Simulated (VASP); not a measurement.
A convergence study with VASP on LiCl (rock salt): a few settings are varied, all else stays as given below, so the limit is that of these other settings. The cell's lengths are 1 % over those of the tabulated start and one atom is moved, so it is off equilibrium.

```yaml
crystal:
  lattice:
    - [0.00000, 2.59570, 2.59570]
    - [2.59570, 0.00000, 2.59570]
    - [2.59570, 2.59570, 0.00000]
  atoms:
    - { symbol: Li, position: [0.00000, 0.00000, 0.00000] }
    - { symbol: Cl, position: [0.48833, 0.51167, 0.51167] }
```

Calculation: PBE GGA, VASP's PBE PAW potentials (set 64) (plane waves; VASP 6.6.1). The last row used: 700 eV cut-off, 8×8×8 Γ-centred mesh, Gaussian smearing of 0.050 eV, potentials Li_sv Cl.

```json
[
 {"setting": "ALGO = Normal, EDIFF = 1E-2", "E (eV/atom)": "-3.6884", "pressure (GPa)": "-2.16", "electronic steps": "7"},
 {"setting": "ALGO = Normal, EDIFF = 1E-3", "E (eV/atom)": "-3.6907", "pressure (GPa)": "-0.72", "electronic steps": "9"},
 {"setting": "ALGO = Normal, EDIFF = 1E-4", "E (eV/atom)": "-3.6907", "pressure (GPa)": "-0.72", "electronic steps": "9"},
 {"setting": "ALGO = Normal, EDIFF = 1E-5", "E (eV/atom)": "-3.6908", "pressure (GPa)": "-0.78", "electronic steps": "11"},
 {"setting": "ALGO = Normal, EDIFF = 1E-6", "E (eV/atom)": "-3.6908", "pressure (GPa)": "-0.77", "electronic steps": "12"},
 {"setting": "ALGO = Normal, EDIFF = 1E-8", "E (eV/atom)": "-3.6908", "pressure (GPa)": "-0.79", "electronic steps": "16"},
 {"setting": "ALGO = Normal, EDIFF = 1E-9", "E (eV/atom)": "-3.6908", "pressure (GPa)": "-0.79", "electronic steps": "17"},
 {"setting": "ALGO = Fast, EDIFF = 1E-2", "E (eV/atom)": "-3.6889", "pressure (GPa)": "-2.30", "electronic steps": "7"},
 {"setting": "ALGO = Fast, EDIFF = 1E-3", "E (eV/atom)": "-3.6907", "pressure (GPa)": "-0.65", "electronic steps": "9"},
 {"setting": "ALGO = Fast, EDIFF = 1E-4", "E (eV/atom)": "-3.6908", "pressure (GPa)": "-0.86", "electronic steps": "11"},
 {"setting": "ALGO = Fast, EDIFF = 1E-5", "E (eV/atom)": "-3.6908", "pressure (GPa)": "-0.83", "electronic steps": "13"},
 {"setting": "ALGO = Fast, EDIFF = 1E-6", "E (eV/atom)": "-3.6908", "pressure (GPa)": "-0.81", "electronic steps": "15"},
 {"setting": "ALGO = Fast, EDIFF = 1E-7", "E (eV/atom)": "-3.6908", "pressure (GPa)": "-0.79", "electronic steps": "22"},
 {"setting": "ALGO = Fast, EDIFF = 1E-8", "E (eV/atom)": "-3.6908", "pressure (GPa)": "-0.79", "electronic steps": "24"},
 {"setting": "ALGO = Fast, EDIFF = 1E-9", "E (eV/atom)": "-3.6908", "pressure (GPa)": "-0.79", "electronic steps": "65"},
 {"setting": "ALGO = All, EDIFF = 1E-2", "E (eV/atom)": "-3.6895", "pressure (GPa)": "-0.92", "electronic steps": "8"},
 {"setting": "ALGO = All, EDIFF = 1E-3", "E (eV/atom)": "-3.6907", "pressure (GPa)": "-0.84", "electronic steps": "10"},
 {"setting": "ALGO = All, EDIFF = 1E-4", "E (eV/atom)": "-3.6908", "pressure (GPa)": "-0.77", "electronic steps": "12"},
 {"setting": "ALGO = All, EDIFF = 1E-5", "E (eV/atom)": "-3.6908", "pressure (GPa)": "-0.78", "electronic steps": "13"},
 {"setting": "ALGO = All, EDIFF = 1E-6", "E (eV/atom)": "-3.6908", "pressure (GPa)": "-0.79", "electronic steps": "15"},
 {"setting": "ALGO = All, EDIFF = 1E-7", "E (eV/atom)": "-3.6908", "pressure (GPa)": "-0.78", "electronic steps": "17"},
 {"setting": "ALGO = All, EDIFF = 1E-8", "E (eV/atom)": "-3.6908", "pressure (GPa)": "-0.78", "electronic steps": "19"},
 {"setting": "ALGO = All, EDIFF = 1E-9", "E (eV/atom)": "-3.6908", "pressure (GPa)": "-0.79", "electronic steps": "21"}
]
```

Left out are rungs that failed or repeat a setting and relaxations that didn't move; long series are thinned to 24 rows.

The compound is LiCl in the rock salt structure. The cell was not relaxed at this level, it is distorted from the ideal structure.
